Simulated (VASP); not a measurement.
Method: vdW-DF-cx, VASP's PBE PAW potentials (set 64) (plane waves; VASP).

The input files of a VASP run:

**POSCAR**
```
HfS2
1
    1.7813037378    -3.0853083696     0.0000000000
    1.7813037378     3.0853083696     0.0000000000
    0.0000000000     0.0000000000     5.7679362678
Hf S
1 2
Direct
  0.0000000000   1.0000000000   0.0000000000
  0.3333330000   0.6666670000   0.2493960388
  0.6666670000   0.3333330000   0.7506039612
```

### KPOINTS
```
Automatic mesh
0
G
  7 7 4
0 0 0
```

**INCAR**
```
SYSTEM = HfS2
PREC = Accurate
ENCUT = 520
EDIFF = 1E-7
NELM = 100
ALGO = Normal
LREAL = .FALSE.
LASPH = .TRUE.
ISMEAR = 0
SIGMA = 0.05
GGA = CX
LUSE_VDW = .TRUE.
AGGAC = 0.0
LMAXMIX = 6
LWAVE = .FALSE.
LCHARG = .FALSE.
ISIF = 4
IBRION = 2
NSW = 30
EDIFFG = -0.01
```

POTCAR, in this order: Hf_pv S (PBE.64 set). Program: vasp_std.

The resulting files:

### OSZICAR
```
       N       E                     dE             d eps       ncg     rms          rms(c)
DAV:   1     0.961080340830E+02    0.96108E+02   -0.11252E+04   848   0.131E+03
DAV:   2    -0.146401070963E+02   -0.11075E+03   -0.10856E+03  1106   0.262E+02
DAV:   3    -0.195067985512E+02   -0.48667E+01   -0.48589E+01  1169   0.498E+01
DAV:   4    -0.195611294676E+02   -0.54331E-01   -0.54317E-01  1093   0.606E+00
DAV:   5    -0.195623271959E+02   -0.11977E-02   -0.11976E-02  1204   0.821E-01    0.541E+01
DAV:   6    -0.180688080015E+02    0.14935E+01   -0.48795E+00  1015   0.113E+01    0.392E+01
DAV:   7    -0.180311118833E+02    0.37696E-01   -0.17322E+00  1120   0.835E+00    0.330E+00
DAV:   8    -0.179713814306E+02    0.59730E-01   -0.27704E-01  1022   0.346E+00    0.200E+00
DAV:   9    -0.179683729892E+02    0.30084E-02   -0.33620E-02  1155   0.115E+00    0.798E-01
DAV:  10    -0.179684116442E+02   -0.38655E-04   -0.27863E-03  1092   0.322E-01    0.383E-01
DAV:  11    -0.179684998934E+02   -0.88249E-04   -0.73540E-04  1113   0.165E-01    0.361E-01
DAV:  12    -0.179684535729E+02    0.46321E-04   -0.17595E-04  1078   0.765E-02    0.743E-02
DAV:  13    -0.179684545177E+02   -0.94484E-06   -0.10332E-05  1264   0.229E-02    0.855E-03
DAV:  14    -0.179684549091E+02   -0.39139E-06   -0.81199E-07  1113   0.611E-03    0.375E-03
DAV:  15    -0.179684549321E+02   -0.22987E-07   -0.55155E-08   903   0.177E-03
   1 F= -.17968455E+02 E0= -.17968455E+02  d E =-.179685E+02
       N       E                     dE             d eps       ncg     rms          rms(c)
DAV:   1    -0.179775400357E+02   -0.90851E-02   -0.96313E-01   840   0.522E+00    0.131E+00
DAV:   2    -0.179801564288E+02   -0.26164E-02   -0.44500E-02  1050   0.134E+00    0.730E-01
DAV:   3    -0.179799459095E+02    0.21052E-03   -0.14534E-03  1099   0.253E-01    0.251E-01
DAV:   4    -0.179799343668E+02    0.11543E-04   -0.30003E-04  1092   0.971E-02    0.945E-02
DAV:   5    -0.179799343209E+02    0.45939E-07   -0.14792E-05  1078   0.253E-02    0.235E-02
DAV:   6    -0.179799322992E+02    0.20216E-05   -0.76859E-06  1057   0.162E-02    0.162E-02
DAV:   7    -0.179799324099E+02   -0.11065E-06   -0.13855E-06  1120   0.641E-03    0.728E-03
DAV:   8    -0.179799323435E+02    0.66402E-07   -0.40496E-07  1022   0.349E-03
   2 F= -.17979932E+02 E0= -.17979932E+02  d E =-.114774E-01
       N       E                     dE             d eps       ncg     rms          rms(c)
DAV:   1    -0.179809392123E+02   -0.10068E-02   -0.43492E-01   840   0.351E+00    0.866E-01
DAV:   2    -0.179821489677E+02   -0.12098E-02   -0.20329E-02  1043   0.902E-01    0.486E-01
DAV:   3    -0.179820560419E+02    0.92926E-04   -0.60580E-04  1092   0.165E-01    0.177E-01
DAV:   4    -0.179820487530E+02    0.72889E-05   -0.13323E-04  1085   0.638E-02    0.638E-02
DAV:   5    -0.179820483964E+02    0.35665E-06   -0.59352E-06  1078   0.163E-02    0.162E-02
DAV:   6    -0.179820474587E+02    0.93767E-06   -0.42702E-06  1050   0.118E-02    0.108E-02
DAV:   7    -0.179820475302E+02   -0.71452E-07   -0.47295E-07  1113   0.392E-03
   3 F= -.17982048E+02 E0= -.17982048E+02  d E =-.135926E-01
       N       E                     dE             d eps       ncg     rms          rms(c)
DAV:   1    -0.179875684018E+02   -0.55209E-02   -0.25267E-01   840   0.349E+00    0.556E-01
DAV:   2    -0.179841587418E+02    0.34097E-02   -0.14732E-02  1078   0.808E-01    0.244E-01
DAV:   3    -0.179837121747E+02    0.44657E-03   -0.11843E-03  1146   0.206E-01    0.112E-01
DAV:   4    -0.179835906290E+02    0.12155E-03   -0.21375E-04  1117   0.900E-02    0.668E-02
DAV:   5    -0.179835639133E+02    0.26716E-04   -0.68956E-05  1064   0.523E-02    0.283E-02
DAV:   6    -0.179835652331E+02   -0.13198E-05   -0.73558E-06  1029   0.186E-02    0.133E-02
DAV:   7    -0.179835656085E+02   -0.37545E-06   -0.13890E-06  1071   0.707E-03    0.474E-03
DAV:   8    -0.179835656299E+02   -0.21378E-07   -0.12560E-07   630   0.247E-03
   4 F= -.17983566E+02 E0= -.17983566E+02  d E =-.151810E-02
       N       E                     dE             d eps       ncg     rms          rms(c)
DAV:   1    -0.179850642492E+02   -0.14986E-02   -0.80827E-02   840   0.198E+00    0.315E-01
DAV:   2    -0.179839809012E+02    0.10833E-02   -0.46917E-03  1078   0.455E-01    0.139E-01
DAV:   3    -0.179838373551E+02    0.14355E-03   -0.37419E-04  1167   0.116E-01    0.635E-02
DAV:   4    -0.179837978438E+02    0.39511E-04   -0.69111E-05  1117   0.510E-02    0.376E-02
DAV:   5    -0.179837894478E+02    0.83960E-05   -0.21583E-05  1092   0.293E-02    0.160E-02
DAV:   6    -0.179837898803E+02   -0.43249E-06   -0.23277E-06  1029   0.104E-02    0.740E-03
DAV:   7    -0.179837900057E+02   -0.12543E-06   -0.43890E-07   980   0.398E-03    0.264E-03
DAV:   8    -0.179837900060E+02   -0.30991E-09   -0.41460E-08   532   0.142E-03
   5 F= -.17983790E+02 E0= -.17983790E+02  d E =-.174248E-02
```

### OUTCAR
```
------------------------ aborting loop because EDIFF is reached ----------------------------------------
  FORCE on cell =-STRESS in cart. coord.  units (eV):
  Direction    XX          YY          ZZ          XY          YZ          ZX
  --------------------------------------------------------------------------------------
  Total        0.3335443      0.3335443      0.3321439      0.0000000      0.0000000     -0.0000000
  in kB        8.4290205      8.4290192      8.3936297      0.0000000      0.0000000     -0.0000000
  external PRESSURE =       8.4172232 kB  Pullay stress =       0.0000000 kB
  volume of cell :       63.40
      direct lattice vectors                 reciprocal lattice vectors
     1.791153407 -3.102368471  0.000000000     0.279149736 -0.161167187  0.000000000
     1.791153407  3.102368471 -0.000000000     0.279149736  0.161167187  0.000000000
    -0.000000000  0.000000000  5.704674221     0.000000000  0.000000000  0.175294848
  FREE ENERGIE OF THE ION-ELECTRON SYSTEM (eV)
  ---------------------------------------------------
  free  energy   TOTEN  =       -17.9837900060 eV

  energy  without entropy=      -17.9837900060  energy(sigma->0) =      -17.98379001

 reached required accuracy - stopping structural energy minimisation
```
(Selected blocks of OUTCAR.)

### CONTCAR
```
HfS2
   1.00000000000000
     1.7911534067792863   -3.1023684708709376    0.0000000000000000
     1.7911534067792863    3.1023684708709376   -0.0000000000000000
    -0.0000000000000000    0.0000000000000000    5.7046742212365480
  Hf              S
     1     2
Direct
     0.0000000000000000    0.0000000000000000    0.0000000000000000
     0.3333330000000032    0.6666669999999968    0.2556476252678152
     0.6666669999999968    0.3333330000000032    0.7443523747321847
```

The compound is HfS2 in the 1T layered structure. This cell is one point of a volume scan, at 0.97 of the reference volume. Symmetry was kept, so distortions that lower it aren't found.
